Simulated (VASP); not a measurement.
A VASP calculation is set up with these files.

**INCAR**
```
SYSTEM = HgSe
PREC = Accurate
ENCUT = 400
EDIFF = 1E-6
NELM = 100
ALGO = Normal
LREAL = .FALSE.
LASPH = .TRUE.
ISMEAR = 0
SIGMA = 0.05
GGA = PE
LMAXMIX = 6
LWAVE = .FALSE.
LCHARG = .FALSE.
ISIF = 2
IBRION = 0
NSW = 3
TEBEG = 300
```

### KPOINTS
```
Automatic mesh
0
Gamma
6 6 6
0 0 0
```

### POSCAR
```
HgSe
1
    0.0000000000     3.0400000000     3.0400000000
    3.0400000000     0.0000000000     3.0400000000
    3.0400000000     3.0400000000     0.0000000000
Hg Se
1 1
Direct
  0.0000000000   0.0000000000   0.0000000000
  0.2500000000   0.2500000000   0.2500000000
```

POTCAR, in this order: Hg Se (PBE.64 set). Program: vasp_std.

Task: Does this input run properly? What does VASP do?

Result: There is a fault: molecular dynamics (IBRION = 0) was asked for without POTIM. VASP stops with an error: Fatal error! IBRION=0, but no entry for POTIM on file INCAR. MUST be specified! ----> I REFUSE TO CONTINUE WITH THIS SICK JOB ... BYE!!! <----



To mend it, set POTIM to the time step in fs (1 to 2 fs suits most solids). The plain static run on this cell (PBE GGA, plane waves, VASP's PBE PAW potentials (set 64)) converges, and its OSZICAR ends with
```
   1 F= -.40032164E+01 E0= -.40030378E+01  d E =-.357089E-03
```

The compound is HgSe in the zinc blende structure. The cell was not relaxed at this level.
